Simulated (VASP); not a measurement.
# TiO2: exact exchange and RPA correlation, part 2 of 5

Wanted: where the RPA puts the energy minimum of TiO2. The scan starts from a database cell, scaled to the smallest volume of the series. The cell is of the rutile type, one of the forms listed for this formula. Left out of this account: 4 further runs (empty bands, self-consistent run and share of exact exchange: the chain at volume ratio 1.02 didn't finish; RPA: ended at its time limit). The start is a computed cell from the Materials Project.

VASP 6.6.1, plane waves and PAW; the level of theory is named at each step.

Still holding for the runs below: This run has no spin polarisation, although Ti can carry a moment.

So far, gap on the k-mesh (eV): step 2 (orbitals, volume ratio 0.92) 1.96.

## (5) RPA correlation, volume ratio 0.92

This step: RPA correlation on LDA orbitals, no spin polarisation; plane waves and PAW (Ti_sv_GW, O_GW) (VASP 6.6.1).

The RPA correlation energy follows from the response function on imaginary frequencies; VASP computes it for a row of response cutoffs and extrapolates.

File INCAR:

```
SYSTEM = TiO2
PREC = Accurate
ENCUT = 560
ISMEAR = 0
SIGMA = 0.05
LREAL = .FALSE.
GGA = CA
NBANDS = 1200
LASPH = .TRUE.
ALGO = ACFDT
ENCUTGW = 200
NOMEGA = 12
PRECFOCK = Fast
LWAVE = .FALSE.
LCHARG = .FALSE.
```

File POSCAR:

```
TiO2
1.0
    4.4737503836      0.0000000000      0.0000000000
    0.0000000000      4.4737503836      0.0000000000
    0.0000000000      0.0000000000      2.8780980429
Ti O
2 4
Direct
    0.0000000000      0.0000000000      0.5000000000
    0.5000000000      0.5000000000      0.0000000000
    0.3043213200      0.3043213200      0.5000000000
    0.1956786800      0.8043213200      0.0000000000
    0.8043213200      0.1956786800      0.0000000000
    0.6956786800      0.6956786800      0.5000000000
```

File KPOINTS:

```
Automatic mesh
0
Gamma
3 3 5
0 0 0
```

PAW data sets: Ti_sv_GW and O_GW (LDA family, release 64).

On the command line:

```sh
> mpirun -np 4 vasp_std
```

The program printed:

```text
[banner, memory and clock lines left out]
running    4 mpi-ranks, on    1 nodes
 distrk:  each k-point on    4 cores,    1 groups
 distr:  one band on    1 cores,    4 groups

 POSCAR found type information on POSCAR TiO
 POSCAR found :  2 types and       6 ions
 LDA part: xc-table for (Slater(with rela. corr.)+CA(PZ))
 , standard interpolation
 found WAVECAR, reading the header
 POSCAR, INCAR and KPOINTS ok, starting setup
 FFT: planning ... GRIDC
 FFT: planning ... GRID_SOFT
 FFT: planning ... GRID
 reading WAVECAR
 the WAVECAR file was read successfully
 initial charge from wavefunction
 available memory per node:     67.61 GB, setting MAXMEM to     69230

 The Fermi energy was updated, please check that it is located mid-gap
 values below the HOMO (VB) or above the LUMO (CB) will cause erroneous energies
 E-fermi :   6.3386

 the WAVEDER file was read successfully
 set NWRITE>2 for more details about minimax calculation
 number of imaginary grid points requested:      12
 number of distinct grids requested:  1
 quadrature errors minimized for energies in [ 0.196E+01, 0.479E+03 ]
 bosonic grid (T=0, re) determined with error: 0.3486E-07
 bosonic grid (re): 0.3486E-07
       0.4606       1.4954       2.9097       5.0971       8.7145
      14.9280      25.8865      45.6804      82.4112     153.3500
     303.0427     729.7956
energies w=
    0.000    0.461    0.000    1.495    0.000    2.910    0.000    5.097
    0.000    8.714    0.000   14.928    0.000   25.886    0.000   45.680
    0.000   82.411    0.000  153.350    0.000  303.043    0.000  729.796
 responsefunction array rank=     384
 LDA part: xc-table for (Slater(with rela. corr.)+CA(PZ))
 , standard interpolation

 min. memory requirement per mpi rank    532.4 MB, per node   2129.6 MB

 allocating   3 responsefunctions rank=   384
 shmem allocating  12 responsefunctions rank=   384
 response function shared by NCSHMEM nodes    1
 Doing            3  frequencies on each core in blocks of           12
NQ=   1    0.0000    0.0000    0.0000,
|.........|.........|.........|.........
 performed      15240000 updates of chi_q(r,r)
 total number of BLAS operations      15021.61 Gflops
NQ=   2    0.3333    0.0000    0.0000,
|.........|.........|.........|.........
 performed      30480000 updates of chi_q(r,r)
 total number of BLAS operations      32076.37 Gflops
NQ=   3    0.3333    0.3333    0.0000,
|.........|.........|.........|.........
 performed      45720000 updates of chi_q(r,r)
 total number of BLAS operations      48858.62 Gflops
NQ=   4    0.0000    0.0000    0.2000,
|.........|.........|.........|.........
 performed      60960000 updates of chi_q(r,r)
 total number of BLAS operations      65640.86 Gflops
NQ=   5    0.3333    0.0000    0.2000,
|.........|.........|.........|.........
 performed      76200000 updates of chi_q(r,r)
 total number of BLAS operations      82513.70 Gflops
NQ=   6    0.3333    0.3333    0.2000,
|.........|.........|.........|.........
 performed      91440000 updates of chi_q(r,r)
 total number of BLAS operations      99295.95 Gflops
NQ=   7    0.0000    0.0000    0.4000,
|.........|.........|.........|.........
 performed     106680000 updates of chi_q(r,r)
 total number of BLAS operations     117088.13 Gflops
NQ=   8    0.3333    0.0000    0.4000,
|.........|.........|.........|.........
 performed     121920000 updates of chi_q(r,r)
 total number of BLAS operations     133600.06 Gflops
NQ=   9    0.3333    0.3333    0.4000,
|.........|.........|.........|.........
 performed     137160000 updates of chi_q(r,r)
 total number of BLAS operations     149843.88 Gflops
 entering main loop
```

Wall time 19 min (4 MPI ranks of AMD EPYC 9R45, shared host); peak memory 2.4 GiB; 75 min of CPU time.

Parts of OUTCAR (step 5):

```text
   k-points           NKPTS =      9   k-points in BZ     NKDIM =     45   number of bands    NBANDS=   1200

   NELECT =      48.0000    total number of electrons

 E-fermi :   6.3386

 Hartree contr. to MP2          -21.240962      0.000000

 Hartree contr. to MP2           -5.340644      0.000000

 Hartree contr. to MP2          -21.096427      0.000000

 Hartree contr. to MP2          -20.866424      0.000000

      cutoff energy     smooth cutoff   RPA   correlation   Hartree contr. to MP2

      cutoff energy     smooth cutoff   RPA   correlation   Hartree contr. to MP2
---------------------------------------------------------------------------------
            200.000           160.000      -68.0682018316     -120.4209625240
            190.476           152.381      -67.0190930091     -118.9943113979
            181.406           145.125      -65.9356986834     -117.4956257006
            172.768           138.214      -64.8203907205     -115.9265606948
            164.541           131.632      -63.6680654495     -114.2790181807
            156.705           125.364      -62.4963691979     -112.5756063807
            149.243           119.394      -61.2967130145     -110.8021726631
            142.136           113.709      -60.0700960383     -108.9603489267
  linear regression

  converged value                          -79.8350760368     -137.3920573597

[... 8 parts as in an earlier step ...]

[... 1 further part left out ...]
```

This step gave:

```yaml
rpa_correlation_energy: -79.8351 eV
```

Extrapolated by the program to an infinite response cutoff, the correlation energy is -13.306 eV an atom. With exact exchange the total is -32.5727 eV an atom.

## (6) Comparison: r2SCAN, volume ratio 0.92

This step: r2SCAN, no spin polarisation; plane waves and PAW (Ti_sv_GW, O_GW) (VASP 6.6.1).

For comparison the same cell is computed with r2SCAN.

File INCAR:

```
SYSTEM = TiO2
PREC = Accurate
ENCUT = 560
EDIFF = 1E-06
NELM = 100
ISMEAR = 0
SIGMA = 0.05
LREAL = .FALSE.
ALGO = Normal
METAGGA = R2SCAN
LASPH = .TRUE.
NBANDS = 30
LWAVE = .FALSE.
LCHARG = .FALSE.
KPAR = 4
```

POSCAR is that of step 5.

KPOINTS is that of step 5.

On the command line:

```sh
> mpirun -np 4 vasp_std
```

The program printed:

```text
[banner, memory and clock lines left out]
running    4 mpi-ranks, on    1 nodes
 distrk:  each k-point on    1 cores,    4 groups
 distr:  one band on    1 cores,    1 groups

 POSCAR found type information on POSCAR TiO
 POSCAR found :  2 types and       6 ions
|                                                                             |
|               ----> ADVICE to this user running VASP <----                  |
|                                                                             |
|     You enforced a specific xc type in the INCAR file but a different       |
|     [... a line on the potential file left out ...]
|     I HOPE YOU KNOW WHAT YOU ARE DOING!                                     |
|                                                                             |

 LDA part: xc-table for (None), standard interpolation
 POSCAR, INCAR and KPOINTS ok, starting setup
 FFT: planning ... GRIDC
 FFT: planning ... GRID_SOFT
 FFT: planning ... GRID
 WAVECAR not read
 entering main loop
       N       E                     dE             d eps       ncg     rms          rms(c)
DAV:   1     0.869094239767E+03    0.86909E+03   -0.25389E+04   620   0.204E+03
DAV:   2    -0.123136366742E+03   -0.99223E+03   -0.95234E+03   912   0.119E+03
DAV:   3    -0.291576685560E+03   -0.16844E+03   -0.15804E+03  1040   0.498E+02
DAV:   4    -0.301829214737E+03   -0.10253E+02   -0.10156E+02  1016   0.119E+02
DAV:   5    -0.302293229107E+03   -0.46401E+00   -0.46122E+00   960   0.254E+01    0.285E+01
DAV:   6    -0.257572617011E+03    0.44721E+02   -0.69611E+01   936   0.136E+02    0.114E+01
DAV:   7    -0.258846232219E+03   -0.12736E+01   -0.95982E+00   936   0.420E+01    0.107E+01
DAV:   8    -0.258940434150E+03   -0.94202E-01   -0.90132E-01   992   0.233E+01    0.501E+00
DAV:   9    -0.258954029145E+03   -0.13595E-01   -0.61507E-01  1008   0.119E+01    0.118E+00
DAV:  10    -0.258924280150E+03    0.29749E-01   -0.12267E-01  1008   0.671E+00    0.446E-01
DAV:  11    -0.258925309419E+03   -0.10293E-02   -0.84032E-03  1016   0.109E+00    0.103E-01
DAV:  12    -0.258925124603E+03    0.18482E-03   -0.61023E-04   960   0.568E-01    0.214E-02
DAV:  13    -0.258925126571E+03   -0.19677E-05   -0.10888E-04  1032   0.159E-01    0.719E-03
DAV:  14    -0.258925126118E+03    0.45274E-06   -0.31392E-06   600   0.478E-02
   1 F= -.25892513E+03 E0= -.25892513E+03  d E =-.650456E-12
```

It took 21 s on 4 MPI ranks; peak memory 0.63 GiB.

Parts of OUTCAR (step 6):

```text
   NELECT =      48.0000    total number of electrons

 E-fermi :   5.6118

 k-point     1 :       0.0000    0.0000    0.0000
  band No.  band energies     occupation
    ...
     20       3.2390      2.00000
     21       4.6310      2.00000
     22       4.8786      2.00000
     23       4.8786      2.00000
     24       5.3843      2.00000
     25       7.7979      0.00000
     26       8.1741      0.00000
     27       8.4130      0.00000
     28       8.5345      0.00000
     29       8.5345      0.00000
    ...

  Total        7.0525156      7.0525156      9.1510201      0.0000000      0.0000000      0.0000000
  in kB      196.1577877    196.1577877    254.5253308      0.0000000      0.0000000      0.0000000
  external PRESSURE =     215.6136354 kB  Pullay stress =       0.0000000 kB

 POSITION                                       TOTAL-FORCE (eV/Angst)
 -----------------------------------------------------------------------------------
      0.00000      0.00000      1.43905         0.000000     -0.000000      0.000000
      2.23688      2.23688      0.00000         0.000000     -0.000000      0.000000
      1.36146      1.36146      1.43905        -0.264704     -0.264704      0.000000
      0.87542      3.59833      0.00000         0.264704     -0.264704      0.000000
      3.59833      0.87542      0.00000        -0.264704      0.264704     -0.000000
      3.11229      3.11229      1.43905         0.264704      0.264704     -0.000000
 -----------------------------------------------------------------------------------
    total drift:                                0.000000      0.000000      0.000000

  FREE ENERGIE OF THE ION-ELECTRON SYSTEM (eV)
  ---------------------------------------------------
  free  energy   TOTEN  =      -258.9251261180 eV

  energy  without entropy=     -258.9251261180  energy(sigma->0) =     -258.92512612

[... 9 parts as in an earlier step ...]

[... 7 further parts left out ...]
```

The PAW data sets were made with LDA, a small mismatch for this functional.

This step gave:

```yaml
free_energy_toten: -258.9251 eV
fermi_energy: 5.612 eV
pressure: 21.56 GPa
gap_on_the_k_mesh: 2.414 eV
least_direct_gap_on_the_k_mesh: 2.414 eV
```

Its energy is -43.1542 eV an atom, on a zero of its own.

## (7) Orbitals for comparison: HSE06, volume ratio 0.92

This step: LDA, no spin polarisation; plane waves and PAW (Ti_sv_GW, O_GW) (VASP 6.6.1).

A hybrid converges faster from good orbitals, so a cheap LDA run writes WAVECAR first.

File INCAR:

```
SYSTEM = TiO2
PREC = Accurate
ENCUT = 560
EDIFF = 1E-05
NELM = 100
ISMEAR = 0
SIGMA = 0.05
LREAL = .FALSE.
ALGO = Normal
GGA = CA
NBANDS = 30
LASPH = .TRUE.
LORBIT = 11
LWAVE = .TRUE.
LCHARG = .FALSE.
KPAR = 4
```

POSCAR is that of step 6.

KPOINTS is that of step 6.

On the command line:

```sh
> mpirun -np 4 vasp_std
```

The program printed:

```text
[... set-up lines as in an earlier step ...]
 entering main loop
       N       E                     dE             d eps       ncg     rms          rms(c)
[... 12 cycles as in an earlier step ...]
DAV:  13    -0.632844423186E+02   -0.37149E-05   -0.36990E-05   656   0.124E-01
   1 F= -.63284442E+02 E0= -.63284442E+02  d E =-.163921E-24
 writing wavefunctions
```

Wall time 4.8 s (4 MPI ranks); peak memory 0.56 GiB; 17 s of CPU time.

OUTCAR, selected parts (step 7):

```text
   NELECT =      48.0000    total number of electrons

 E-fermi :   5.7094

 k-point     1 :       0.0000    0.0000    0.0000
  band No.  band energies     occupation
    ...
     20       3.2998      2.00000
     21       4.6671      2.00000
     22       4.8860      2.00000
     23       4.8860      2.00000
     24       5.3569      2.00000
     25       7.3204      0.00000
     26       7.6562      0.00000
     27       7.9396      0.00000
     28       8.0619      0.00000
     29       8.0626      0.00000
    ...

  Total        4.2956754      4.2956754      5.4329856     -0.0000000      0.0000000      0.0000000
  in kB      119.4793803    119.4793803    151.1123829     -0.0000000      0.0000000      0.0000000
  external PRESSURE =     130.0237145 kB  Pullay stress =       0.0000000 kB

 POSITION                                       TOTAL-FORCE (eV/Angst)
 -----------------------------------------------------------------------------------
      0.00000      0.00000      1.43905         0.000000     -0.000000      0.000000
      2.23688      2.23688      0.00000         0.000000     -0.000000      0.000000
      1.36146      1.36146      1.43905        -0.216521     -0.216521      0.000000
      0.87542      3.59833      0.00000         0.216521     -0.216521      0.000000
      3.59833      0.87542      0.00000        -0.216521      0.216521     -0.000000
      3.11229      3.11229      1.43905         0.216521      0.216521     -0.000000
 -----------------------------------------------------------------------------------
    total drift:                                0.000000      0.000000      0.000000

  FREE ENERGIE OF THE ION-ELECTRON SYSTEM (eV)
  ---------------------------------------------------
  free  energy   TOTEN  =       -63.2844423186 eV

  energy  without entropy=      -63.2844423186  energy(sigma->0) =      -63.28444232

[... 10 parts as in an earlier step ...]

[... 7 further parts left out ...]
```

Numbers from this step:

| Item | Value |
| --- | --- |
| free energy (TOTEN) | -63.2844 eV |
| Fermi energy | 5.709 eV |
| pressure | 13.00 GPa |
| gap on the k-mesh | 1.963 eV |
| least direct gap on the k-mesh | 1.963 eV |

The run ends at a pressure of 13.00 GPa, with forces up to 0.31 eV/Å.

## (8) Comparison: HSE06, volume ratio 0.92

This step: HSE06, no spin polarisation; plane waves and PAW (Ti_sv_GW, O_GW) (VASP 6.6.1).

For comparison the same cell is computed with HSE06.

File INCAR:

```
SYSTEM = TiO2
PREC = Accurate
ENCUT = 560
EDIFF = 1E-06
NELM = 100
ISMEAR = 0
SIGMA = 0.05
LREAL = .FALSE.
ALGO = Normal
LHFCALC = .TRUE.
AEXX = 0.25
GGA = PE
HFSCREEN = 0.2
LASPH = .TRUE.
NBANDS = 30
PRECFOCK = Fast
LWAVE = .FALSE.
LCHARG = .FALSE.
KPAR = 4
```

POSCAR is that of step 7.

KPOINTS is that of step 7.

The WAVECAR or CHGCAR of an earlier step is read.

On the command line:

```sh
> mpirun -np 4 vasp_std
```

The program printed:

```text
[banner, memory and clock lines left out]
running    4 mpi-ranks, on    1 nodes
 distrk:  each k-point on    1 cores,    4 groups
 distr:  one band on    1 cores,    1 groups

 POSCAR found type information on POSCAR TiO
 POSCAR found :  2 types and       6 ions
 [... a notice as in an earlier step ...]

 LDA part: xc-table for (Slater+PW92), standard interpolation
 found WAVECAR, reading the header
 POSCAR, INCAR and KPOINTS ok, starting setup
 FFT: planning ... GRIDC
 FFT: planning ... GRID_SOFT
 FFT: planning ... GRID
 reading WAVECAR
 the WAVECAR file was read successfully
 initial charge from wavefunction
 entering main loop
       N       E                     dE             d eps       ncg     rms          rms(c)
DAV:   1    -0.710219913602E+02   -0.71022E+02   -0.48209E+00   882   0.515E+01    0.366E+00
DAV:   2    -0.706765587380E+02    0.34543E+00   -0.10812E+00  1064   0.203E+01    0.130E+00
DAV:   3    -0.707240493645E+02   -0.47491E-01   -0.38666E-01   952   0.790E+00    0.174E+00
DAV:   4    -0.707111231276E+02    0.12926E-01   -0.43079E-02   992   0.433E+00    0.881E-01
DAV:   5    -0.707125450097E+02   -0.14219E-02   -0.18132E-02  1000   0.196E+00    0.385E-01
DAV:   6    -0.707119194693E+02    0.62554E-03   -0.90728E-04  1008   0.602E-01    0.215E-01
DAV:   7    -0.707119230003E+02   -0.35311E-05   -0.86930E-04   992   0.344E-01    0.164E-01
DAV:   8    -0.707119027904E+02    0.20210E-04   -0.75326E-05   944   0.186E-01    0.971E-02
DAV:   9    -0.707119021575E+02    0.63297E-06   -0.53009E-05  1064   0.121E-01    0.500E-02
DAV:  10    -0.707119021545E+02    0.29477E-08   -0.76453E-07   432   0.226E-02
   1 F= -.70711902E+02 E0= -.70711902E+02  d E =-.169539E-11
```

Elapsed: 3.6 min, on 4 MPI ranks; peak memory 1.1 GiB.

From OUTCAR (step 8):

```text
   k-points           NKPTS =      9   k-points in BZ     NKDIM =     45   number of bands    NBANDS=     30

   NELECT =      48.0000    total number of electrons

 E-fermi :   4.9540

 k-point     1 :       0.0000    0.0000    0.0000
  band No.  band energies     occupation
    ...
     20       2.4469      2.00000
     21       3.9815      2.00000
     22       4.2629      2.00000
     23       4.2629      2.00000
     24       4.7319      2.00000
     25       8.3658      0.00000
     26       8.7300      0.00000
     27       9.0574      0.00000
     28       9.1701      0.00000
     29       9.1701      0.00000
    ...

 POSITION                                       TOTAL-FORCE (eV/Angst)
 -----------------------------------------------------------------------------------
      0.00000      0.00000      1.43905         0.000000      0.000000      0.000000
      2.23688      2.23688      0.00000         0.000000      0.000000      0.000000
      1.36146      1.36146      1.43905        -0.165372     -0.165372      0.000000
      0.87542      3.59833      0.00000         0.165372     -0.165372      0.000000
      3.59833      0.87542      0.00000        -0.165372      0.165372      0.000000
      3.11229      3.11229      1.43905         0.165372      0.165372      0.000000
 -----------------------------------------------------------------------------------
    total drift:                               -0.000017     -0.000004     -0.000000

  FREE ENERGIE OF THE ION-ELECTRON SYSTEM (eV)
  ---------------------------------------------------
  free  energy   TOTEN  =       -70.7119021545 eV

  energy  without entropy=      -70.7119021545  energy(sigma->0) =      -70.71190215

[... 9 parts as in an earlier step ...]

[... 7 further parts left out ...]
```

The k-mesh is coarse for exact exchange; levels may shift by about 0.1 eV on a finer one.

Numbers from this step:

- free energy (TOTEN): -70.7119 eV
- Fermi energy: 4.954 eV
- gap on the k-mesh: 3.634 eV
- least direct gap on the k-mesh: 3.634 eV

Its energy is -11.7853 eV an atom, on a zero of its own.

(Continued in part 3 of 5.)

[Lines on the potential files, build, host, timing and source positions are cut from VASP's logs without a mark.]

[Logs are printed without paths, hosts, clocks, repeated set-up lines and the standing remarks that a program may print on its own settings, such as how far it seeks lower states.]

[Hosts, paths, dates, database ids (printed as entryN), source tags and the programs' standing remarks are cut or masked in the printed files.]

[Pressures printed for these runs are not shown converged in the cutoff: they can be off by several GPa and have the wrong sign.]
